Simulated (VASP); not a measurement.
# CsBr, self-consistent run: which settings are enough?

CsBr, molecule in box, 2 atoms in the cell. SCAN; PAW potentials Br, Cs_sv (PBE set). VASP 6.6.1.

Wanted: energy within 1 meV/atom.

What the run is for: comparing ways to reach the ground state; Accuracy asked: standard.

POSCAR:
```
CsBr
1.0
    9.0000000000      0.0000000000      0.0000000000
    0.0000000000      9.0000000000      0.0000000000
    0.0000000000      0.0000000000     13.0000000000
Br Cs
1 1
Direct
    0.5014444400      0.5023333300      0.3844518800
    0.5014444400      0.5023333300      0.6207788800
```

## Way to the ground state (with a PBE run first, the time holds both)

| Way to the ground state (with a PBE run first, the time holds both) | Energy less reference (meV/atom) | Time (s) |
|---|---|---|
| plain run (ALGO Normal) | 0.0 | 394 |
| PBE orbitals, then all bands at once (ALGO All, ISEARCH 1) | 0.0 | 157 |
| PBE orbitals, then ALGO Normal | 0.0 | 183 |
| ALGO Fast | 0.0 | 403 |
| all bands at once from scratch | 0.0 | 186 |
| PBE orbitals, then damped steps (TIME 0.2) | 0.0 | 162 |
| PBE orbitals, then damped steps (TIME 0.5) | 0.0 | 127 |
| linear mixing | 0.0 | 114 |
| slow linear mixing | 0.0 | 659 |
| more empty bands | 0.0 | 464 |
| kinetic-energy density not mixed (LMIXTAU F) | 0.0 | 129 |

## Question

For each series: keep the first row unless others stay within the tolerance and take at least 30 % less time, and then take the fastest.

## Answer

- Way to the ground state (with a PBE run first, the time holds both): linear mixing

## The input

INCAR:
```
ALGO = Normal
AMIX = 0.2
BMIX = 1E-4
EDIFF = 1E-6
EFERMI = MIDGAP
ENCUT = 440
GGA_COMPAT = F
ISIF = 0
ISMEAR = 0
LASPH = T
LCHARG = F
LMIXTAU = T
LREAL = F
LWAVE = F
METAGGA = SCAN
NELM = 100
NELMDL = -8
PREC = Accurate
SIGMA = 0.03
```

KPOINTS:
```
k-points
0
Gamma
  1 1 1
```

Commands:
```
cat potpaw_PBE.64/Br/POTCAR potpaw_PBE.64/Cs_sv/POTCAR > POTCAR
mpirun -np 1 vasp_gam > vasp.out
```

The chosen input took VASP 6.6.1 114 s on 1 core (AMD EPYC 9R14 (Zen 4)), a shared host.
